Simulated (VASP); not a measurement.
# CH₂IBr: 2 changes to a working input (dipole of a molecule)

CH₂IBr, molecule in box, 5 atoms in the cell. B3LYP; PAW potentials Br, C, I, H (PBE set).

This input works:

INCAR:
```
SYSTEM = H2CIBr
PREC = Accurate ; ENCUT = 525
EDIFF = 1E-6 ; ISMEAR = 0
SIGMA = 0.01 ; LREAL = .FALSE.
LASPH = .TRUE. ; ALGO = All
NELM = 120 ; LWAVE = .FALSE.
LCHARG = .FALSE. ; GGA = B3
LHFCALC = .TRUE. ; AEXX = 0.2
AGGAX = 0.72 ; AGGAC = 0.81
ALDAC = 0.19 ; ISYM = 0
PRECFOCK = Fast ; ISEARCH = 1
HFRCUT = -1 ; IDIPOL = 4
DIPOL = 0.5 0.5 0.5 ; LDIPOL = .TRUE.
LVHAR = .TRUE.
```

KPOINTS:
```
Automatic mesh
0
Gamma
  1 1 1
  0 0 0
```

POSCAR:
```
H2CIBr
1.0
   13.2700000000      0.0000000000      0.0000000000
    0.0000000000     13.2700000000      0.0000000000
    0.0000000000      0.0000000000     13.2700000000
Br C I H
1 1 1 2
Direct
    0.3766586047      0.4797539664      0.5250808824
    0.5166568252      0.4926803812      0.4846059792
    0.6233413953      0.4271668694      0.5873810228
    0.5339052442      0.5728331306      0.4795534703
    0.5255131933      0.4541387737      0.4126189772
```

Commands:
```
cat potpaw_PBE.64/Br/POTCAR potpaw_PBE.64/C/POTCAR potpaw_PBE.64/I/POTCAR potpaw_PBE.64/H/POTCAR > POTCAR
mpirun -np 4 vasp_gam > vasp.out
```

Change A:

```
- DIPOL = 0.5 0.5 0.5
+ DIPOL = 0.0 0.0 0.0
```

Change B:

```
- ISMEAR = 0
- SIGMA = 0.01
+ ISMEAR = 1
+ SIGMA = 1.0
```

How does each of the changed runs end?

## Answer

- A: The run ends normally, but its results are wrong: dipole moment 255.232 in place of 1.290 D; forces off by up to 32.204 eV/Å; HOMO under the vacuum level 8.875 in place of 7.406 eV. Centre for the dipole at the corner of the box.
- B: The run ends normally, but its results are wrong: dipole moment 1.510 in place of 1.290 D; forces off by up to 0.138 eV/Å. Smearing 1 eV wide.

DIPOL names the molecule's centre. The potential step of the correction lies half a cell from there, and here it cuts through the molecule.

The working inputs serve as the yardstick here. Their own meshes and cutoffs needn't be converged.

Cost: 4 timed runs behind this (inputs of 5 atoms) took 3.6 to 71 min of wall time each, on 4 MPI ranks of Intel Xeon Platinum 8259CL (Skylake/Cascade Lake). Among them: B3LYP relaxation, 71 min. The hosts were shared with other jobs, which can slow a run.
